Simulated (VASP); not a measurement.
A convergence study with VASP on Mg2Sn (antifluorite): one setting is varied, all else stays as given below, so the limit is that of these other settings.

```
CELL_PARAMETERS angstrom
      0.00000     3.38000     3.38000
      3.38000     0.00000     3.38000
      3.38000     3.38000     0.00000
ATOMIC_POSITIONS crystal
  Mg 0.25000 0.25000 0.25000
  Mg 0.75000 0.75000 0.75000
  Sn 0.00000 0.00000 0.00000
```

The numbers are results of PBE GGA, VASP's PBE PAW potentials (set 64) (plane waves; VASP), not measurements. The tightest run used: 550 eV cut-off, 10×10×10 Monkhorst-Pack mesh, Gaussian smearing of 0.050 eV, potentials Mg Sn_d.

The reference is 10×10×10 mesh, which took about 2 core-minutes. Costs are core time on shared hosts, one run each; read them as rough ratios.

Task: Of the settings 1×1×1 mesh; 2×2×2 mesh; 3×3×3 mesh; 4×4×4 mesh; 5×5×5 mesh; 6×6×6 mesh; 7×7×7 mesh; 8×8×8 mesh; 9×9×9 mesh; 10×10×10 mesh, which is the lowest that keeps the difference from the reference in E (eV/atom) within 0.005 from there on, and what does it cost?

Result: 6×6×6 mesh; its cost over the reference is about 1/3.
| setting | difference in E (eV/atom) | cost over the reference |
|---|---|---|
| 1×1×1 mesh | 4.4493 | about 1/20 |
| 2×2×2 mesh | 0.0580 | about 1/10 |
| 3×3×3 mesh | 0.1972 | about 1/10 |
| 4×4×4 mesh | 0.0017 | about 1/6 |
| 5×5×5 mesh | 0.0242 | about 1/7 |
| 6×6×6 mesh | 0.0002 | about 1/3 |
| 7×7×7 mesh | 0.0040 | about 1/6 |
| 8×8×8 mesh | 0.0001 | about 1/2 |
| 9×9×9 mesh | 0.0007 | about 1/5 |
| 10×10×10 mesh | 0.0000 | reference |

Left out are rungs that failed or repeat a setting and relaxations that didn't move; long series are thinned to 24 rows.

The compound is Mg2Sn in the antifluorite structure. The cell was not relaxed at this level.
